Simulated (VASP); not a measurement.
# LaPdAu (LaPdAu in the AlB2 type) (P-6m2) in VASP: notebook

LaPdAu (LaPdAu in the AlB2 type) is run at these levels: PBE; tasks: single point, relaxation of cell and atoms.

Program: VASP 6.6.1. These are calculated values, not measurements. Logs are shortened: lines on timing, memory, paths and dates and some standing lists are left out, and cuts for length are marked.

## 1. The cell of the first run

The structure is hexagonal, space group P-6m2 (No. 187). Conventional cell: a = 4.675 Å, b = 4.675 Å, c = 3.793 Å, α = 90.00°, β = 90.00°, γ = 120.00°. La (site symmetry -6m2) has 6 Au at 3.30 Å and 6 Pd at 3.30 Å and 2 La at 3.79 Å within 4.3 Å. Within 3.6 Å of Au (site symmetry -6m2) lie 3 Pd at 2.70 Å and 6 La at 3.30 Å. Within 3.6 Å of Pd (site symmetry -6m2) lie 3 Au at 2.70 Å and 6 La at 3.30 Å.

## 2. Single point, PBE

INCAR

```
SYSTEM = LaPdAu
PREC     = Accurate       ! precision mode
ENCUT    = 520            ! plane-wave cutoff, eV
EDIFF    = 1E-7           ! SCF threshold, eV
ISMEAR   = 1              ! smearing method
SIGMA    = 0.2            ! smearing width, eV
LREAL    = .FALSE.        ! projectors in reciprocal space
LASPH    = .TRUE.         ! aspherical terms in the spheres
NELM     = 60             ! most SCF steps
ALGO     = Normal         ! electronic algorithm
ISIF     = 2              ! what is computed and relaxed
LWAVE    = .FALSE.        ! write WAVECAR
LCHARG   = .FALSE.        ! write CHGCAR
GGA      = PE             ! functional
NBANDS   = 23             ! bands
```

KPOINTS

```
regular mesh
0
G
  6 6 8
  0 0 0
```

POSCAR

```
LaPdAu
1.0
    4.6746223494     -0.0000031927      0.0000000000
   -2.3373084098      4.0483433040      0.0000000000
    0.0000000000      0.0000000000      3.7927516722
La Au Pd
1 1 1
Direct
    0.0000000000      0.0000000000      0.0000000000
    0.3333333333      0.6666666667      0.5000000000
    0.6666666667      0.3333333333      0.5000000000
```

Potentials or basis: VASP PAW PBE potentials, release 64 (La, Au, Pd).

Launch:

```bash
$ cat potpaw_PBE.64/La/POTCAR potpaw_PBE.64/Au/POTCAR potpaw_PBE.64/Pd/POTCAR > POTCAR
$ mpirun -np 1 vasp_std > vasp.out
```

OUTCAR:

```text
SYSTEM = LaPdAu
   PREC = Accurate
   ENCUT = 520
   EDIFF = 1E-7
   ISMEAR = 1
   LREAL = .FALSE.
   LASPH = .TRUE.
   NELM = 60
   ISIF = 2
   GGA = PE

 ion  position               nearest neighbor table
   1  0.000  0.000  0.000-   2 3.30   3 3.30   2 3.30   3 3.30   3 3.30   3 3.30   2 3.30   2 3.30
                             3 3.30   3 3.30   2 3.30   2 3.30
   2  0.333  0.667  0.500-   3 2.70   3 2.70   3 2.70   1 3.30   1 3.30   1 3.30   1 3.30   1 3.30
                             1 3.30
   3  0.667  0.333  0.500-   2 2.70   2 2.70   2 2.70   1 3.30   1 3.30   1 3.30   1 3.30   1 3.30
                             1 3.30

  LATTYP: Found a hexagonal cell.
 ALAT       =     4.6746223494
 C/A-ratio  =     0.8113493217

  Lattice vectors:

 A1 = (   4.6746223494,  -0.0000031927,   0.0000000000)
 A2 = (  -2.3373084098,   4.0483433040,   0.0000000000)
 A3 = (   0.0000000000,   0.0000000000,   3.7927516722)

Analysis of symmetry for initial positions (statically):
=====================================================================
 Subroutine PRICEL returns:
 Original cell was already a primitive cell.

 Routine SETGRP: Setting up the symmetry group for a
 hexagonal supercell.

 Subroutine GETGRP returns: Found 12 space group operations
 (whereof 12 operations were pure point group operations)
 out of a pool of 24 trial point group operations.

The static configuration has the point symmetry D_3h.

Analysis of symmetry for dynamics (positions and initial velocities):
=====================================================================
 Subroutine PRICEL returns:
 Original cell was already a primitive cell.

 Routine SETGRP: Setting up the symmetry group for a
 hexagonal supercell.

 Subroutine GETGRP returns: Found 12 space group operations
 (whereof 12 operations were pure point group operations)
 out of a pool of 24 trial point group operations.

The dynamic configuration has the point symmetry D_3h.

 Subroutine INISYM returns: Found 12 space group operations
 (whereof 12 operations are pure point group operations),
 and found     1 'primitive' translations

----------------------------------------------------------------------------------------

                                     Primitive cell

  volume of cell :      71.7758

  direct lattice vectors                    reciprocal lattice vectors
     4.674622349 -0.000003193  0.000000000     0.213921108  0.123507215  0.000000000
    -2.337308410  4.048343304  0.000000000     0.000000169  0.247014722  0.000000000
     0.000000000  0.000000000  3.792751672     0.000000000  0.000000000  0.263660816

  length of vectors
[... 82 lines left out ...]
   ENCUT  =  520.0 eV  38.22 Ry    6.18 a.u.   8.69  8.69  7.05*2*pi/ulx,y,z
   NELM   =     60;   NELMIN=  2; NELMDL= -5     # of ELM steps
   EDIFF  = 0.1E-06   stopping-criterion for ELM
   LREAL  =      F    real-space projection
   EDIFFG = 0.1E-05   stopping-criterion for IOM
   NSW    =      0    number of steps for IOM
   IBRION =     -1    ionic relax: 0-MD 1-quasi-New 2-CG
   NFREE  =      0    steps in history (QN), initial steepest desc. (CG)
   ISIF   =      2    stress and relaxation
   ISYM   =      2    0-nonsym 1-usesym 2-fastsym
   POTIM  = 0.5000    time-step for ionic-motion
   TEBEG  =    0.0;   TEEND  =   0.0 temperature during run
   PSTRESS=    0.0 pullay stress
   NELECT =      32.0000    total number of electrons
   NUPDOWN=      -1.0000    fix difference up-down
   EMIN   =  10.00;   EMAX   =-10.00  energy-range for DOS
   EFERMI =   0.00;   METHOD = LEGACY
   ISMEAR =     1;   SIGMA  =   0.20  broadening in eV -4-tet -1-fermi 0-gaus
   EFERMI_NEDOS =   21; number of points for ismear=-14 and -15
   IALGO  =     38    algorithm
   IMIX   =      4    mixing-type and parameters
     AMIX     =   0.40;   BMIX     =  1.00
     AMIX_MAG =   1.60;   BMIX_MAG =  1.00
  volume/ion in A,a.u.               =      23.93       161.46
  Fermi-wavevector in a.u.,A,eV,Ry     =   1.250639  2.363366 21.280859  1.564099
  Thomas-Fermi vector in A             =   2.384624
   LORBIT       =      0    0 simple, 1 ext, 2 COOP (PROOUT), +10 PAW based schemes
   GGA     = PE    functional components
   LHFCALC =     F    Hartree Fock is set to
   AEXX    =    0.0000 exact exchange contribution
   IVDW    =     0    specifies the selected vdW correction
   LEPSILON=     F    determine dielectric tensor
   LRPA    =     F    only Hartree local field effects (RPA)
 non-spin polarized calculation
 Methfessel and Paxton  Order N= 1 SIGMA  =   0.20
  energy-cutoff  :      520.00
  volume of cell :       71.78
 maximum number of plane-waves:      1948
 NGX is ok and might be reduce to    36
   NGX = 17   NGY = 17   NGZ = 15

 number of electron      31.9999995 magnetization

 Free energy of the ion-electron system (eV)
  ---------------------------------------------------
  ext. energy  EPLUGINS =         0.00000000
  ---------------------------------------------------
  free energy    TOTEN  =       -15.72885037 eV

  energy without entropy =      -15.73389307  energy(sigma->0) =      -15.73053127

 E-fermi :   8.3785     XC(G=0): -10.8733

 val. band max:        8.3061826145   @ k =   0.1667   0.1667   0.3750
 cond. band min:       8.3824691751   @ k =   0.1667   0.1667   0.5000
 fundamental gap:      0.0762865606
 Fermi energy:         8.3784765641

 k-point     1 :       0.0000    0.0000    0.0000
  band No.  band energies     occupation
      1     -24.6863      2.00000
      2      -8.3413      2.00000
      3      -8.3413      2.00000
      4      -8.1047      2.00000
      5       1.8180      2.00000
      6       3.2510      2.00000
[... 613 lines left out ...]
     22      10.2330     -0.00000
     23      10.2333     -0.00000

 [... further k-points ...]
[... 5 lines left out ...]
  --------------------------------------------------------------------------------------
  -------------------------------------------------------------------------------------
  Total       -0.0892588     -0.0892588     -0.0492416      0.0000000      0.0000000     -0.0000000
  in kB       -1.9924312     -1.9924312     -1.0991705      0.0000000      0.0000000     -0.0000000
  external PRESSURE =      -1.6946776 kB  Pullay stress =       0.0000000 kB

 VOLUME and BASIS-vectors are now :
 -----------------------------------------------------------------------------
  energy-cutoff  :      520.00
  volume of cell :       71.78
      direct lattice vectors                 reciprocal lattice vectors
     4.674622349 -0.000003193  0.000000000     0.213921108  0.123507215  0.000000000
    -2.337308410  4.048343304  0.000000000     0.000000169  0.247014722  0.000000000
     0.000000000  0.000000000  3.792751672     0.000000000  0.000000000  0.263660816

 POSITION                                       TOTAL-FORCE (eV/Angst)
 -----------------------------------------------------------------------------------
      0.00000      0.00000      0.00000        -0.000000     -0.000000      0.000000
      0.00000      2.69889      1.89638         0.000000     -0.000000      0.000000
      2.33731      1.34945      1.89638        -0.000000      0.000000      0.000000
 -----------------------------------------------------------------------------------
    total drift:                                0.000000     -0.000000     -0.000000

  FREE ENERGIE OF THE ION-ELECTRON SYSTEM (eV)
  ---------------------------------------------------
  free  energy   TOTEN  =       -15.7288503739 eV

  energy  without entropy=      -15.7338930701  energy(sigma->0) =      -15.73053127
```

Wall time 75 s (1 thread of AMD EPYC 7R43 (Zen 3), shared host); peak memory 0.2 GiB.

Results:

```
Free energy            : -15.7289 eV
Pressure               : -0.2 GPa
Band gap on the k mesh : zero (bands 16 and 17 overlap by 2.05 eV)
```

Stress tensor (GPa, compression positive):
```
-0.20  0.00  0.00
 0.00 -0.20  0.00
 0.00  0.00 -0.11
```

Levels at points of the mesh, in eV from the Fermi level:
```csv
k point,band 12,band 13,band 14,band 15,band 16,band 17,band 18,band 19,band 20,band 21
"(0.00, 0.00, 0.00)",-2.90,-2.77,-2.29,-2.29,0.32,0.32,0.76,1.59,1.67,1.73
"(0.50, 0.00, 0.00)",-2.86,-2.38,-2.06,-2.03,-0.98,1.07,1.09,1.69,1.69,1.71
"(0.00, 0.00, 0.50)",-2.98,-2.26,-2.26,-2.15,-1.36,1.41,1.41,1.47,1.64,1.85
"(0.50, 0.00, 0.50)",-2.26,-1.95,-1.82,-1.36,-0.48,-0.39,0.04,1.10,1.58,1.74
```

Caveat: spin-orbit coupling is left out, which moves the levels of the heavy elements.

## 3. Relaxation of cell and atoms, PBE

INCAR

```
SYSTEM = LaPdAu
ALGO = Fast
EDIFF = 1E-7
EDIFFG = -0.001
ENCUT = 600
GGA = PE
IBRION = 2
ISIF = 3
ISMEAR = 1
LASPH = .True.
LCHARG = .False.
LREAL = .False.
LWAVE = .False.
NELM = 80
NSW = 80
PREC = Accurate
SIGMA = 0.2
```

KPOINTS

```
k-points
0
Gamma
  6 6 8
  0 0 0
```

POSCAR

```
LaPdAu
1.0
    4.6838242632     -0.0000031989      0.0000000000
   -2.3419093612      4.0563123983      0.0000000000
    0.0000000000      0.0000000000      3.7703328936
La Au Pd
1 1 1
Direct
    0.0000000000      0.0000000000      0.0000000000
    0.3333333333      0.6666666667      0.5000000000
    0.6666666667      0.3333333333      0.5000000000
```

Potentials or basis: VASP PAW PBE potentials, release 64 (La, Au, Pd).

Launch:

```bash
$ cat potpaw_PBE.64/La/POTCAR potpaw_PBE.64/Au/POTCAR potpaw_PBE.64/Pd/POTCAR > POTCAR
$ mpirun -np 1 vasp_std > vasp.out
```

OUTCAR:

```text
SYSTEM = LaPdAu
   EDIFF = 1E-7
   EDIFFG = -0.001
   ENCUT = 600
   GGA = PE
   IBRION = 2
   ISIF = 3
   ISMEAR = 1
   LASPH = .True.
   LREAL = .False.
   NELM = 80
   NSW = 80
   PREC = Accurate

 ion  position               nearest neighbor table
   1  0.000  0.000  0.000-   2 3.30   3 3.30   2 3.30   3 3.30   3 3.30   3 3.30   2 3.30   2 3.30
                             3 3.30   3 3.30   2 3.30   2 3.30
   2  0.333  0.667  0.500-   3 2.70   3 2.70   3 2.70   1 3.30   1 3.30   1 3.30   1 3.30   1 3.30
                             1 3.30
   3  0.667  0.333  0.500-   2 2.70   2 2.70   2 2.70   1 3.30   1 3.30   1 3.30   1 3.30   1 3.30
                             1 3.30

  LATTYP: Found a hexagonal cell.
 ALAT       =     4.6838242632
 C/A-ratio  =     0.8049689061

  Lattice vectors:

 A1 = (   4.6838242632,  -0.0000031989,   0.0000000000)
 A2 = (  -2.3419093612,   4.0563123983,   0.0000000000)
[... 405 lines left out ...]
 Free energy of the ion-electron system (eV)
  ---------------------------------------------------
  ext. energy  EPLUGINS =         0.00000000
  ---------------------------------------------------
  free energy    TOTEN  =       -15.72939098 eV

  energy without entropy =      -15.73451941  energy(sigma->0) =      -15.73110046

 E-fermi :   8.3986     XC(G=0): -10.8817

 val. band max:        8.3246459470   @ k =   0.1667   0.1667   0.3750
 cond. band min:       8.4031118878   @ k =   0.1667   0.1667   0.5000
 fundamental gap:      0.0784659408
 Fermi energy:         8.3985710623

 k-point     1 :       0.0000    0.0000    0.0000
  band No.  band energies     occupation
      1     -24.6618      2.00000
      2      -8.3169      2.00000
      3      -8.3169      2.00000
      4      -8.0796      2.00000
      5       1.8294      2.00000
      6       3.2619      2.00000
[... 541 lines left out ...]
     19       9.6833     -0.00000
     20       9.9669     -0.00000

 [... further k-points ...]
[... 5 lines left out ...]
  --------------------------------------------------------------------------------------
  -------------------------------------------------------------------------------------
  Total        0.0020425      0.0020425     -0.0026200      0.0000000     -0.0000000      0.0000000
  in kB        0.0456689      0.0456689     -0.0585812      0.0000000     -0.0000000      0.0000000
  external PRESSURE =       0.0109189 kB  Pullay stress =       0.0000000 kB
[... 18 lines left out ...]
  FREE ENERGIE OF THE ION-ELECTRON SYSTEM (eV)
  ---------------------------------------------------
  free  energy   TOTEN  =       -15.7293909771 eV

  energy  without entropy=      -15.7345194116  energy(sigma->0) =      -15.73110046

 reached required accuracy - stopping structural energy minimisation
```

OSZICAR:

```text
N       E                     dE             d eps       ncg     rms          rms(c)
DAV:   1     0.269525143163E+03    0.26953E+03   -0.14784E+04  1432   0.254E+03
DAV:   2     0.388961901413E+02   -0.23063E+03   -0.21547E+03  1672   0.353E+02
DAV:   3    -0.101523775348E+02   -0.49049E+02   -0.46000E+02  2144   0.159E+02
[... 112 lines left out ...]
DAV:   1    -0.157293951319E+02   -0.49254E-05   -0.20790E-04  2048   0.191E-01    0.112E-02
RMM:   2    -0.157293923164E+02    0.28154E-05   -0.83989E-06  1806   0.287E-02    0.565E-03
RMM:   3    -0.157293912750E+02    0.10414E-05   -0.17699E-06  1583   0.175E-02    0.277E-03
RMM:   4    -0.157293910387E+02    0.23626E-06   -0.10231E-06  1326   0.101E-02    0.107E-03
RMM:   5    -0.157293909771E+02    0.61663E-07   -0.23644E-07   936   0.883E-03
   7 F= -.15729391E+02 E0= -.15731100E+02  d E =-.313045E-05
```

Run time: 9.4 min. Hardware: 1 thread of AMD EPYC 7R43 (Zen 3), shared host; peak memory 0.27 GiB.

Results:

| Quantity | Value |
| --- | --- |
| Free energy | -15.7294 eV |
| Relaxed volume | 23.89 Å³/atom |
| Relaxed cell | a = 4.671 Å, b = 4.671 Å, c = 3.792 Å, α = 90.00°, β = 90.00°, γ = 120.00° |
| Space group after relaxing (to 0.1 Å) | P-6m2 (No. 187) |
| Energy gained by relaxing | 0.2 meV/atom |
| Ionic steps | 7 |
| Pressure after relaxing | 0.0 GPa |
| Band gap on the k mesh | zero (bands 16 and 17 overlap by 2.05 eV) |

Step by step:
```csv
step,energy change (eV),largest force (eV/Å),pressure (GPa),volume (Å³)
1,0.0000,0.0000,-0.14,71.63
2,-0.0005,0.0000,0.20,71.41
3,-0.0005,0.0000,0.18,71.43
4,-0.0007,0.0000,0.02,71.61
5,-0.0007,0.0000,-0.02,71.67
6,-0.0007,0.0000,0.01,71.65
7,-0.0007,0.0000,0.00,71.66
```

Final structure:
```yaml
crystal:
  lattice:
    - [4.67147, 0.00000, 0.00000]
    - [-2.33573, 4.04561, 0.00000]
    - [0.00000, 0.00000, 3.79158]
  atoms:
    - { symbol: La, position: [0.00000, 0.00000, 0.00000] }
    - { symbol: Au, position: [0.33333, 0.66667, 0.50000] }
    - { symbol: Pd, position: [0.66667, 0.33333, 0.50000] }
```

Caveat: spin-orbit coupling is left out, which moves the levels of the heavy elements.

The gap in the log of VASP goes by the Fermi energy; the results here count the filled bands.